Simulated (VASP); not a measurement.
VASP ran on this input.

### KPOINTS
```
Automatic mesh
0
Gamma
4 4 4
0 0 0
```

**POSCAR**
```
Mg2Sn
1
    0.0000000000     3.4476000000     3.4476000000
    3.4476000000     0.0000000000     3.4476000000
    3.4476000000     3.4476000000     0.0000000000
Mg Sn
2 1
Direct
  0.2500000000   0.2500000000   0.2500000000
  0.7500000000   0.7500000000   0.7500000000
  0.0000000000   0.0000000000   0.0000000000
```

**INCAR**
```
SYSTEM = Mg2Sn
PREC = Accurate
ENCUT = 400
EDIFF = 1E-6
NELM = 100
ALGO = Normal
LREAL = .FALSE.
LASPH = .TRUE.
ISMEAR = 0
SIGMA = 0.05
GGA = PE
LMAXMIX = 4
LWAVE = .FALSE.
LCHARG = .FALSE.
ISIF = 2
ICHARG = 11
```

POTCAR, in this order: Mg Sn_d (PBE.64 set). Program: vasp_std.

Task: What happens when VASP runs on this input?

Result: There is a fault: ICHARG = 11 asks for a fixed density, but there is no CHGCAR. VASP stops with an error: ERROR: charge density could not be read from file CHGCAR for ICHARG>10 ----> I REFUSE TO CONTINUE WITH THIS SICK JOB ... BYE!!! <----

standard output:
```
 POSCAR found type information on POSCAR MgSn
 POSCAR found :  2 types and       3 ions
 Reading from existing POTCAR
 Reading from existing POTCAR
 LDA part: xc-table for (Slater+PW92), standard interpolation
 WARNING: stress and forces are not correct
 POSCAR, INCAR and KPOINTS ok, starting setup
 WAVECAR not read
 WARNING: CHGCAR is incomplete

 -----------------------------------------------------------------------------
|                                                                             |
|     EEEEEEE  RRRRRR   RRRRRR   OOOOOOO  RRRRRR      ###     ###     ###     |
|     E        R     R  R     R  O     O  R     R     ###     ###     ###     |
|     E        R     R  R     R  O     O  R     R     ###     ###     ###     |
|     EEEEE    RRRRRR   RRRRRR   O     O  RRRRRR       #       #       #      |
|     E        R   R    R   R    O     O  R   R                               |
|     E        R    R   R    R   O     O  R    R      ###     ###     ###     |
|     EEEEEEE  R     R  R     R  OOOOOOO  R     R     ###     ###     ###     |
|                                                                             |
|     ICHARG>10                                                               |
|                                                                             |
|       ---->  I REFUSE TO CONTINUE WITH THIS SICK JOB ... BYE!!! <----       |
|                                                                             |
 -----------------------------------------------------------------------------
```

To mend it, run self-consistently first and keep its CHGCAR, or remove ICHARG. The plain static run on this cell (PBE GGA, plane waves, VASP's PBE PAW potentials (set 64)) converges, and its OSZICAR ends with
```
   1 F= -.72407485E+01 E0= -.72407472E+01  d E =-.248236E-05
```

The compound is Mg2Sn in the antifluorite structure. The cell was not relaxed at this level.
